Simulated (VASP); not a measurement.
All values below come from PBE GGA, VASP's PBE PAW potentials (set 64) (plane waves; VASP 6.6.1).

Input for VASP

### KPOINTS
```
Automatic mesh
0
Gamma
4 4 1
0 0 0
```

File POSCAR:
```
KI(100) slab
1.0
  5.0828106971   0.0000000000   0.0000000000
  0.0000000000   5.0828106971   0.0000000000
  0.0000000000   0.0000000000  29.6270944338
K I
4 4
Cartesian
  5.0828106971   2.5414053486   9.4652091981
  2.5414053486   5.0828106971  13.0112283246
  5.0828106971   2.5414053486  16.6158661092
  2.5414053486   5.0828106971  20.1618852357
  5.0828106971   2.5414053486  13.0087857899
  2.5414053486   5.0828106971   9.3908996575
  5.0828106971   2.5414053486  20.2361947763
  2.5414053486   5.0828106971  16.6183086439
```

INCAR:
```
ALGO  =  Normal
DIPOL  =  0.5 0.5 0.5
EDIFF  =  1E-6
ENCUT  =  400
GGA  =  PE
IDIPOL  =  3
ISMEAR  =  0
LASPH  =  .TRUE.
LCHARG  =  .FALSE.
LDIPOL  =  .TRUE.
LMAXMIX  =  4
LORBIT  =  11
LREAL  =  .FALSE.
LVHAR  =  .TRUE.
LWAVE  =  .FALSE.
NELM  =  100
NELMIN  =  4
PREC  =  Normal
SIGMA  =  0.05
SYSTEM  =  KI(100) slab
```

POTCAR, in this order: K_sv I (PBE.64 set). Program: vasp_std. Read from the step before: WAVECAR.

Task: What will the output report for the number of irreducible k-points (NKPTS), largest plane-wave count, number of space-group operations, FFT grid (NGX, NGY, NGZ)?

Result: 
- number of irreducible k-points (NKPTS) = 6
- largest plane-wave count = 13973
- number of space-group operations = 16
- FFT grid (NGX, NGY, NGZ) = 28 × 28 × 150

The cell is a thin slab with vacuum, built from KI (rock salt): (100) face.
